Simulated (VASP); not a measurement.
OSZICAR of a VASP run on Li₂S (antifluorite):

### OSZICAR
```
       N       E                     dE             d eps       ncg     rms          rms(c)
DAV:   1     0.332650748779E+02    0.33265E+02   -0.58064E+03   320   0.120E+03
DAV:   2    -0.150363062697E+02   -0.48301E+02   -0.46836E+02   406   0.208E+02
DAV:   3    -0.207911011733E+02   -0.57548E+01   -0.57352E+01   532   0.603E+01
DAV:   4    -0.211075028043E+02   -0.31640E+00   -0.31614E+00   506   0.144E+01
DAV:   5    -0.211127306273E+02   -0.52278E-02   -0.52271E-02   504   0.183E+00    0.427E+00
DAV:   6    -0.188269409777E+02    0.22858E+01   -0.82651E-01   472   0.715E+00    0.393E+00
DAV:   7    -0.188741473910E+02   -0.47206E-01   -0.31736E-01   364   0.601E+00    0.174E+00
DAV:   8    -0.199225373323E+02   -0.10484E+01   -0.49734E-01   408   0.544E+00    0.116E+00
DAV:   9    -0.189683413918E+02    0.95420E+00   -0.30213E-01   348   0.519E+00    0.385E-01
DAV:  10    -0.189988902318E+02   -0.30549E-01   -0.15721E-01   368   0.455E+00    0.150E-01
DAV:  11    -0.190030235393E+02   -0.41333E-02   -0.36778E-03   484   0.725E-01    0.176E-01
DAV:  12    -0.190146364690E+02   -0.11613E-01   -0.44179E-03   328   0.791E-01    0.175E-01
DAV:  13    -0.190183333825E+02   -0.36969E-02   -0.12808E-02   324   0.158E+00    0.359E-01
DAV:  14    -0.190267624272E+02   -0.84290E-02   -0.60171E-03   324   0.110E+00    0.269E-01
DAV:  15    -0.190299875309E+02   -0.32251E-02   -0.11024E-02   332   0.159E+00    0.157E+00
DAV:  16    -0.190293895561E+02    0.59797E-03   -0.13319E-03   336   0.576E-01    0.181E+00
DAV:  17    -0.190273431568E+02    0.20464E-02   -0.10096E-03   384   0.455E-01    0.168E+00
DAV:  18    -0.190327043745E+02   -0.53612E-02   -0.40584E-03   324   0.930E-01    0.708E-01
DAV:  19    -0.190360443143E+02   -0.33399E-02   -0.20567E-03   324   0.691E-01    0.475E-01
DAV:  20    -0.190365933328E+02   -0.54902E-03   -0.81949E-04   336   0.389E-01    0.217E-01
DAV:  21    -0.190370233106E+02   -0.42998E-03   -0.37608E-04   334   0.257E-01    0.460E-02
DAV:  22    -0.190370113583E+02    0.11952E-04   -0.52252E-05   446   0.903E-02    0.688E-03
DAV:  23    -0.190369948801E+02    0.16478E-04   -0.61357E-06   330   0.425E-02    0.844E-03
DAV:  24    -0.190369699491E+02    0.24931E-04   -0.29266E-06   330   0.265E-02    0.799E-03
DAV:  25    -0.190369774148E+02   -0.74657E-05   -0.10762E-06   332   0.169E-02    0.692E-04
DAV:  26    -0.190369750594E+02    0.23554E-05   -0.20220E-07   236   0.656E-03    0.589E-04
DAV:  27    -0.190369757671E+02   -0.70766E-06   -0.46011E-08   172   0.304E-03
   1 F= -.19036976E+02 E0= -.19036976E+02  d E =-.190370E+02
       N       E                     dE             d eps       ncg     rms          rms(c)
DAV:   1    -0.190393385041E+02   -0.23634E-02   -0.30974E-02   324   0.134E+00    0.331E-01
DAV:   2    -0.190379539700E+02    0.13845E-02   -0.46835E-03   360   0.614E-01    0.163E-01
DAV:   3    -0.190377736004E+02    0.18037E-03   -0.13544E-03   328   0.360E-01    0.936E-02
DAV:   4    -0.190377931608E+02   -0.19560E-04   -0.49851E-04   322   0.364E-01    0.715E-02
DAV:   5    -0.190285028914E+02    0.92903E-02   -0.36301E-03   320   0.977E-01    0.204E-02
DAV:   6    -0.190379143644E+02   -0.94115E-02   -0.26870E-03   320   0.784E-01    0.133E-02
DAV:   7    -0.190379340795E+02   -0.19715E-04   -0.57840E-05   412   0.114E-01    0.690E-03
DAV:   8    -0.190379343616E+02   -0.28214E-06   -0.62123E-06   478   0.244E-02
   2 F= -.19037934E+02 E0= -.19037934E+02  d E =-.958595E-03
       N       E                     dE             d eps       ncg     rms          rms(c)
DAV:   1    -0.190382436266E+02   -0.30955E-03   -0.34856E-03   324   0.453E-01    0.108E-01
DAV:   2    -0.190381417970E+02    0.10183E-03   -0.70723E-04   450   0.222E-01    0.539E-02
DAV:   3    -0.190380595724E+02    0.82225E-04   -0.13235E-04   380   0.142E-01    0.278E-02
DAV:   4    -0.190380662775E+02   -0.67050E-05   -0.84777E-05   328   0.164E-01    0.210E-02
DAV:   5    -0.190373858194E+02    0.68046E-03   -0.36783E-04   320   0.327E-01    0.590E-03
DAV:   6    -0.190380816202E+02   -0.69580E-03   -0.18864E-04   320   0.220E-01    0.444E-03
DAV:   7    -0.190380946792E+02   -0.13059E-04   -0.69132E-06   336   0.433E-02    0.182E-03
DAV:   8    -0.190380952603E+02   -0.58117E-06   -0.22982E-07   204   0.479E-03
   3 F= -.19038095E+02 E0= -.19038095E+02  d E =-.111949E-02
```

Which electronic solver shows in the log?

It is blocked Davidson (ALGO = Normal, or the opening steps of other solvers). The INCAR had ALGO = Normal.

Can the final energy be trusted as converged?

Self-consistency was reached. It stopped with EDIFF = 1E-6, NELM = 100, NSW = 60 and EDIFFG = -0.02 after 3 ionic steps (SCAN meta-GGA, plane waves, VASP's PBE PAW potentials (set 64)).

The compound is Li2S in the antifluorite structure. This run relaxes it. Symmetry was kept, so distortions that lower it aren't found.
